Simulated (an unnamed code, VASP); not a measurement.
# Ba2Sr3TiMo3O13 (1 units of BaTiO3 (001), BaO faces on SrMoO3(001)): VASP beside the unnamed code

Aim: how closely do two programs agree when they are given the same cell, functional and k mesh? The structure shown is the end of the VASP relaxation below.

Main program and level: unnamed code; plane waves, with VASP 6.6.1 beside it; single point at PBE.

### Step 1. Starting point

The cell holds 22 atoms: 3 Sr, 13 O, 3 Mo, 2 Ba and 1 Ti. Its edges and angles: a = 4.000 Å, b = 4.000 Å, c = 33.865 Å, α = 90.0°, β = 90.0°, γ = 90.0°. Vacuum lies along c.

### Step 2. VASP: relaxation, PBE

This run makes the geometry at which the two programs are then compared.

Lines of VASP's logs that name or quote its potential files are left out.

Input file INCAR:

```
SYSTEM = Ba2Sr3TiMo3O13
PREC = Normal
ENCUT = 400
EDIFF = 1E-05
NELM = 120
ISMEAR = -1
SIGMA = 0.1
LREAL = Auto
ALGO = Fast
GGA = PE
NBANDS = 97
LORBIT = 11
LWAVE = .FALSE.
LCHARG = .FALSE.
KPAR = 4
IBRION = 2
NSW = 40
ISIF = 2
EDIFFG = -0.03
POTIM = 0.4
MAXMIX = 40
IDIPOL = 3
LDIPOL = .TRUE.
DIPOL = 0.5 0.5 0.499
```

Input file POSCAR:

```
Ba2Sr3TiMo3O13
1.0
    4.0000000000      0.0000000000      0.0000000000
    0.0000000000      4.0000000000      0.0000000000
    0.0000000000      0.0000000000     33.8654052030
Sr O Mo Ba Ti
3 13 3 2 1
Direct
    0.0000000000      0.0000000000      0.2657579304
    0.0000000000      0.0000000000      0.3822828046
    0.0000000000      0.0000000000      0.4988076788
    0.5000000000      0.5000000000      0.2657579304
    0.0000000000      0.5000000000      0.3240203675
    0.5000000000      0.0000000000      0.3240203675
    0.5000000000      0.5000000000      0.3822828046
    0.0000000000      0.5000000000      0.4405452417
    0.5000000000      0.0000000000      0.4405452417
    0.5000000000      0.5000000000      0.4988076788
    0.0000000000      0.5000000000      0.5570701159
    0.5000000000      0.0000000000      0.5570701159
    0.5000000000      0.5000000000      0.6161274338
    0.0000000000      0.5000000000      0.6751847517
    0.5000000000      0.0000000000      0.6751847517
    0.5000000000      0.5000000000      0.7342420696
    0.5000000000      0.5000000000      0.3240203675
    0.5000000000      0.5000000000      0.4405452417
    0.5000000000      0.5000000000      0.5570701159
    0.0000000000      0.0000000000      0.6161274338
    0.0000000000      0.0000000000      0.7342420696
    0.5000000000      0.5000000000      0.6751847517
```

Input file KPOINTS:

```
Automatic mesh
0
Gamma
8 8 1
0 0 0
```

The projector-augmented-wave data sets are Sr_sv, O, Mo, Ba_sv and Ti (PBE family, release 64).

Launch:

```console
mpirun -np 4 vasp_std
```

Numbers of over 12 decimals in the logs are rounded to 6 here.

The log of the run:

```text
[banner, memory and clock lines left out]
running    4 mpi-ranks, on    1 nodes
 distrk:  each k-point on    1 cores,    4 groups
 distr:  one band on    1 cores,    1 groups

 POSCAR found type information on POSCAR SrO MoBaTi
 POSCAR found :  5 types and      22 ions
 LDA part: xc-table for (Slater+PW92), standard interpolation
 POSCAR, INCAR and KPOINTS ok, starting setup
 FFT: planning ... GRIDC
 FFT: planning ... GRID_SOFT
 FFT: planning ... GRID
 WAVECAR not read
 entering main loop
       N       E                     dE             d eps       ncg     rms          rms(c)
DAV:   1     0.124215693482E+04    0.12422E+04   -0.62939E+04  3022   0.113E+03
DAV:   2    -0.387979738870E+02   -0.12810E+04   -0.12359E+04  3688   0.324E+02
DAV:   3    -0.197465191085E+03   -0.15867E+03   -0.15648E+03  3707   0.116E+02
DAV:   4    -0.204585785961E+03   -0.71206E+01   -0.70658E+01  4092   0.248E+01
DAV:   5    -0.205100355805E+03   -0.51457E+00   -0.51373E+00  4980   0.495E+00    0.870E+01
RMM:   6    -0.200535218901E+03    0.45651E+01   -0.17730E+02  2990   0.326E+01    0.627E+01
RMM:   7    -0.136087002124E+04   -0.11603E+04   -0.46231E+02  4609   0.750E+01    0.947E+01
RMM:   8    -0.314007497090E+03    0.10469E+04   -0.14884E+02  3320   0.312E+01    0.579E+01
RMM:   9    -0.219555723546E+03    0.94452E+02   -0.73535E+01  3527   0.200E+01    0.465E+01
RMM:  10    -0.206518301147E+03    0.13037E+02   -0.50545E+01  3409   0.160E+01    0.384E+01
RMM:  11    -0.196050679660E+03    0.10468E+02   -0.32239E+01  3168   0.140E+01    0.267E+01
RMM:  12    -0.179650274001E+03    0.16400E+02   -0.11015E+01  3206   0.854E+00    0.198E+01
RMM:  13    -0.178674193993E+03    0.97608E+00   -0.33963E+00  3786   0.443E+00    0.182E+01
RMM:  14    -0.179468937872E+03   -0.79474E+00   -0.47215E-01  4098   0.141E+00    0.186E+01
[...]
RMM:  37    -0.168488171066E+03   -0.48605E-04   -0.19479E-04  2653   0.202E-02    0.385E-02
RMM:  38    -0.168488217048E+03   -0.45982E-04   -0.33891E-04  3467   0.340E-02    0.419E-02
RMM:  39    -0.168488271964E+03   -0.54916E-04   -0.12544E-04  2408   0.181E-02    0.348E-02
RMM:  40    -0.168488299932E+03   -0.27969E-04   -0.73888E-05  2170   0.142E-02    0.154E-02
RMM:  41    -0.168488326858E+03   -0.26925E-04   -0.68798E-05  2149   0.131E-02    0.162E-02
RMM:  42    -0.168488337648E+03   -0.10790E-04   -0.51540E-05  2121   0.136E-02    0.887E-03
RMM:  43    -0.168488353890E+03   -0.16243E-04   -0.33898E-05  1856   0.927E-03    0.764E-03
RMM:  44    -0.168488358796E+03   -0.49054E-05   -0.20623E-05  1688   0.691E-03
   1 F= -.16848836E+03 E0= -.16839234E+03  d E =-.168488E+03
[... from here on, the cycles between the ionic steps are left out ...]
  23 F= -.16884446E+03 E0= -.16874584E+03  d E =-.105349E-02
  24 F= -.16884470E+03 E0= -.16874572E+03  d E =-.245152E-03
  25 F= -.16884471E+03 E0= -.16874567E+03  d E =-.251382E-03
  26 F= -.16884472E+03 E0= -.16874570E+03  d E =-.264047E-03
  27 F= -.16884480E+03 E0= -.16874603E+03  d E =-.795606E-04
  28 F= -.16884481E+03 E0= -.16874596E+03  d E =-.881368E-04
  29 F= -.16884484E+03 E0= -.16874608E+03  d E =-.120199E-03
  30 F= -.16884489E+03 E0= -.16874647E+03  d E =-.453133E-04
  31 F= -.16884491E+03 E0= -.16874638E+03  d E =-.691858E-04
  32 F= -.16884481E+03 E0= -.16874625E+03  d E =0.999813E-04
  33 F= -.16884500E+03 E0= -.16874642E+03  d E =-.918200E-04
  34 F= -.16884500E+03 E0= -.16874639E+03  d E =-.910721E-04
  35 F= -.16884498E+03 E0= -.16874620E+03  d E =0.223254E-04
 trial-energy change:    0.000022  1 .order   -0.000045   -0.000119    0.000029
 step:   0.5770(harm=  0.5770)  dis= 0.00117  next Energy=  -168.845049 (dE=-0.478E-04)
 bond charge predicted
       N       E                     dE             d eps       ncg     rms          rms(c)
DAV:   1    -0.168844974586E+03    0.54608E-05   -0.97477E-04  3204   0.961E-02    0.453E-02
RMM:   2    -0.168844994037E+03   -0.19451E-04   -0.18856E-05  1758   0.139E-02    0.409E-02
RMM:   3    -0.168844997139E+03   -0.31013E-05   -0.19498E-06  1521   0.450E-03
  36 F= -.16884500E+03 E0= -.16874626E+03  d E =0.455182E-05
 curvature:  -0.75 expect dE=-0.633E-04 dE for cont linesearch -0.272E-07
 trial: gam= 0.37037 g(F)=  0.850E-04 g(S)=  0.000E+00 ort = 0.395E-05 (trialstep = 0.689E+00)
 search vector abs. value=  0.147E-03
 reached required accuracy - stopping structural energy minimisation
```

OUTCAR, selected parts (step 2):

```text
ion  position               nearest neighbor table
   1  0.000  0.000  0.266-   5 2.81   6 2.81   5 2.81   6 2.81   4 2.83   4 2.83   4 2.83   4 2.83
                            17 3.45  17 3.45  17 3.45  17 3.45   2 3.95
   2  0.000  0.000  0.382-   8 2.81   9 2.81   8 2.81   9 2.81   5 2.81   5 2.81   6 2.81   6 2.81
                             7 2.83   7 2.83   7 2.83   7 2.83  18 3.45  18 3.45  18 3.45  18 3.45
   3  0.000  0.000  0.499-   8 2.81   9 2.81  11 2.81  12 2.81   8 2.81  11 2.81   9 2.81  12 2.81
                            10 2.83  10 2.83  10 2.83  10 2.83  19 3.45  18 3.45  18 3.45  18 3.45
   4  0.500  0.500  0.266-  17 1.97   1 2.83   1 2.83   1 2.83   1 2.83
   5  0.000  0.500  0.324-  17 2.00  17 2.00   1 2.81   1 2.81   2 2.81   2 2.81
   6  0.500  0.000  0.324-  17 2.00  17 2.00   1 2.81   1 2.81   2 2.81   2 2.81
   7  0.500  0.500  0.382-  18 1.97  17 1.97   2 2.83   2 2.83   2 2.83   2 2.83
   8  0.000  0.500  0.441-  18 2.00  18 2.00   2 2.81   2 2.81   3 2.81   3 2.81
   9  0.500  0.000  0.441-  18 2.00  18 2.00   2 2.81   3 2.81   2 2.81   3 2.81
  10  0.500  0.500  0.499-  18 1.97  19 1.97   3 2.83   3 2.83   3 2.83   3 2.83
  11  0.000  0.500  0.557-  19 2.00  19 2.00   3 2.81   3 2.81  20 2.83  20 2.83
  12  0.500  0.000  0.557-  19 2.00  19 2.00   3 2.81   3 2.81  20 2.83  20 2.83
  13  0.500  0.500  0.616-  22 2.00  19 2.00  20 2.83  20 2.83  20 2.83  20 2.83
  14  0.000  0.500  0.675-  22 2.00  22 2.00  20 2.83  20 2.83  21 2.83  21 2.83
  15  0.500  0.000  0.675-  22 2.00  22 2.00  20 2.83  21 2.83  20 2.83  21 2.83
  16  0.500  0.500  0.734-  22 2.00  21 2.83  21 2.83  21 2.83  21 2.83
  17  0.500  0.500  0.324-   4 1.97   7 1.97   6 2.00   5 2.00   6 2.00   5 2.00   1 3.45   1 3.45
                             1 3.45   1 3.45   2 3.45   2 3.45   2 3.45   2 3.45
  18  0.500  0.500  0.441-   7 1.97  10 1.97   9 2.00   8 2.00   9 2.00   8 2.00   2 3.45   3 3.45
                             2 3.45   2 3.45   3 3.45   3 3.45   2 3.45   3 3.45
  19  0.500  0.500  0.557-  10 1.97  11 2.00  12 2.00  12 2.00  11 2.00  13 2.00   3 3.45   3 3.45
                             3 3.45   3 3.45  20 3.46  20 3.46  20 3.46  20 3.46
  20  0.000  0.000  0.616-  13 2.83  13 2.83  13 2.83  13 2.83  14 2.83  15 2.83  15 2.83  14 2.83
                            12 2.83  11 2.83  12 2.83  11 2.83  22 3.46  22 3.46  22 3.46  22 3.46
  21  0.000  0.000  0.734-  16 2.83  16 2.83  16 2.83  16 2.83  15 2.83  15 2.83  14 2.83  14 2.83
                            22 3.46  22 3.46  22 3.46  22 3.46  20 4.00
  22  0.500  0.500  0.675-  14 2.00  15 2.00  15 2.00  14 2.00  13 2.00  16 2.00  20 3.46  20 3.46
                            21 3.46  21 3.46  20 3.46  21 3.46  20 3.46  21 3.46

  LATTYP: Found a simple tetragonal cell.
 ALAT       =     4.0000000000
 C/A-ratio  =     8.4663513008

 Subroutine GETGRP returns: Found  8 space group operations
 (whereof  8 operations were pure point group operations)

The static configuration has the point symmetry C_4v.

 Found     15 irreducible k-points:

   k-points           NKPTS =     15   k-points in BZ     NKDIM =     15   number of bands    NBANDS=     97

   dimension x,y,z NGX =    20 NGY =   20 NGZ =  168
   dimension x,y,z NGXF=    40 NGYF=   40 NGZF=  336

   ENCUT  =  400.0 eV  29.40 Ry    5.42 a.u.   6.52  6.52 55.23*2*pi/ulx,y,z

   NELECT =     150.0000    total number of electrons

 k-points in reciprocal lattice and weights: Automatic mesh
   0.00000000  0.00000000  0.00000000       0.016
   0.12500000  0.00000000  0.00000000       0.062
   0.25000000  0.00000000  0.00000000       0.062
   0.37500000  0.00000000  0.00000000       0.062
   0.50000000  0.00000000  0.00000000       0.031
   0.12500000  0.12500000  0.00000000       0.062
   0.25000000  0.12500000  0.00000000       0.125
   0.37500000  0.12500000  0.00000000       0.125
   0.50000000  0.12500000  0.00000000       0.062
[...]
0.50000000  0.37500000  0.00000000       0.062
   0.50000000  0.50000000  0.00000000       0.016

 dipolmoment           0.000000      0.000000     -0.033094 electrons x Angstroem

 average (electrostatic) potential at core
       1 -39.8846       2 -39.7162       3 -39.5505       4 -73.2547       5 -74.7022
       6 -74.7022       7 -74.5720       8 -74.5636       9 -74.5636      10 -74.4327
      11 -74.4325      12 -74.4325      13 -73.4998      14 -73.5562      15 -73.5562
      16 -73.0512      17 -43.0425      18 -43.1427      19 -43.0366      20 -37.0012
      21 -37.7708      22 -29.0783

 E-fermi :   2.2645

 k-point     1 :       0.0000    0.0000    0.0000
  band No.  band energies     occupation
    ...
     76       1.0167      1.99999
     77       1.0167      1.99999
     78       1.8403      1.97166
     79       1.8403      1.97166
     80       2.0296      1.82572
     81       2.4229      0.34046
     82       2.5483      0.11067
     83       2.5483      0.11067
     84       2.7272      0.01939
     85       3.0905      0.00052
    ...

 k-point     2 :       0.1250    0.0000    0.0000
  band No.  band energies     occupation
    ...
     76       1.0738      1.99999
     77       1.2673      1.99991
     78       1.8534      1.96774
     79       1.9465      1.92019
     80       2.3225      0.71808
     81       2.5566      0.10229
     82       2.5582      0.10076
     83       2.5947      0.07099
     84       2.8873      0.00394
     85       3.0996      0.00047
    ...

 k-point     3 :       0.2500    0.0000    0.0000
  band No.  band energies     occupation
    ...
     74       1.7399      1.98952
     75       1.7835      1.98385
     76       1.9192      1.93869
     77       1.9486      1.91857
     78       1.9699      1.90015
     79       2.3751      0.49747
     80       2.5823      0.08003
     81       2.8531      0.00554
     82       2.9321      0.00252
     83       2.9501      0.00211
    ...

  Total       -5.9238795     -5.9238795     -7.2612627      0.0000000      0.0000000      0.0000000
  in kB      -17.5162259    -17.5162259    -21.4707134      0.0000000      0.0000000      0.0000000
  external PRESSURE =     -18.8343884 kB  Pullay stress =       0.0000000 kB

  energy-cutoff  :      400.00
  volume of cell :      541.85
      direct lattice vectors                 reciprocal lattice vectors
     4.000000000  0.000000000  0.000000000     0.250000000  0.000000000  0.000000000
     0.000000000  4.000000000  0.000000000     0.000000000  0.250000000  0.000000000
     0.000000000  0.000000000 33.865405203     0.000000000  0.000000000  0.029528659

 POSITION                                       TOTAL-FORCE (eV/Angst)
 -----------------------------------------------------------------------------------
      0.00000      0.00000      9.04897         0.000000     -0.000000     -0.000670
      0.00000      0.00000     12.91930         0.000000      0.000000     -0.006191
      0.00000      0.00000     16.91926        -0.000000     -0.000000      0.006301
      2.00000      2.00000      8.79449         0.000000     -0.000000     -0.002567
      0.00000      2.00000     10.83863         0.000000      0.000000     -0.008688
      2.00000      0.00000     10.83863         0.000000      0.000000     -0.008688
      2.00000      2.00000     12.86071        -0.000000     -0.000000     -0.016306
      4.00000      2.00000     14.85059         0.000000     -0.000000     -0.000000
      2.00000      0.00000     14.85059         0.000000     -0.000000     -0.000000
      2.00000      2.00000     16.85446        -0.000000     -0.000000      0.006853
      0.00000      2.00000     18.84315         0.000000     -0.000000      0.000827
      2.00000      0.00000     18.84315         0.000000      0.000000      0.000827
      2.00000      2.00000     20.93536         0.000000     -0.000000     -0.002369
      0.00000      2.00000     23.01328         0.000000     -0.000000      0.008586
      2.00000      0.00000     23.01328         0.000000     -0.000000      0.008586
      2.00000      2.00000     24.99768         0.000000     -0.000000     -0.007356
      2.00000      2.00000     10.82855         0.000000     -0.000000      0.017481
      2.00000      2.00000     14.85919         0.000000      0.000000     -0.009653
      2.00000      2.00000     18.88884         0.000000     -0.000000     -0.023248
      0.00000      0.00000     21.00015         0.000000     -0.000000      0.011097
      0.00000      0.00000     24.95019        -0.000000     -0.000000      0.006880
      2.00000      2.00000     23.05954         0.000000     -0.000000      0.018297
 -----------------------------------------------------------------------------------
    total drift:                               -0.000000     -0.000000      0.014171

  FREE ENERGIE OF THE ION-ELECTRON SYSTEM (eV)
  ---------------------------------------------------
  free  energy   TOTEN  =      -168.8449971386 eV

  energy  without entropy=     -168.6475223844  energy(sigma->0) =     -168.74625976

 reached required accuracy - stopping structural energy minimisation

 vacuum level on the upper side and lower side of the slab         3.407         3.854

 total charge
# of ion       s       p       d       tot
------------------------------------------
    1        1.997   5.766   0.191   7.954
    2        1.993   5.774   0.183   7.951
    3        1.994   5.775   0.182   7.950
    4        1.584   3.389   0.000   4.972
    5        1.585   3.489   0.000   5.075
    6        1.585   3.489   0.000   5.075
    7        1.587   3.471   0.000   5.058
    8        1.585   3.485   0.000   5.070
    9        1.585   3.485   0.000   5.070
   10        1.585   3.476   0.000   5.062
   11        1.587   3.480   0.000   5.067
   12        1.587   3.480   0.000   5.067
   13        1.586   3.456   0.000   5.043
   14        1.590   3.475   0.000   5.066
   15        1.590   3.475   0.000   5.066
   16        1.590   3.414   0.000   5.004
   17        0.459   0.738   4.291   5.488
   18        0.462   0.755   4.305   5.521
   19        0.451   0.727   4.261   5.439
   20        2.004   5.643   0.314   7.962
   21        2.006   5.615   0.320   7.942
   22        0.526   0.971   2.588   4.085
--------------------------------------------------
tot         32.520  76.829  16.636 125.985

[... 3 further parts left out ...]
```

This run has no spin polarisation, so a moment on Mo and Ti, if there is one, isn't seen. The data sets Mo and Ti keep the semicore shell frozen, which is cheaper and a little less accurate. The run keeps the 8 symmetry operations of its start, so it cannot find a distortion of lower symmetry.

[end of part 1 of 2]

[Lines on the potential files, build, host, timing and source positions are cut from VASP's logs without a mark.]

[Logs are printed without paths, hosts, clocks, repeated set-up lines and the standing remarks that a program may print on its own settings, such as how far it seeks lower states.]

[Hosts, paths, dates, database ids (printed as entryN), source tags and the programs' standing remarks are cut or masked in the printed files.]
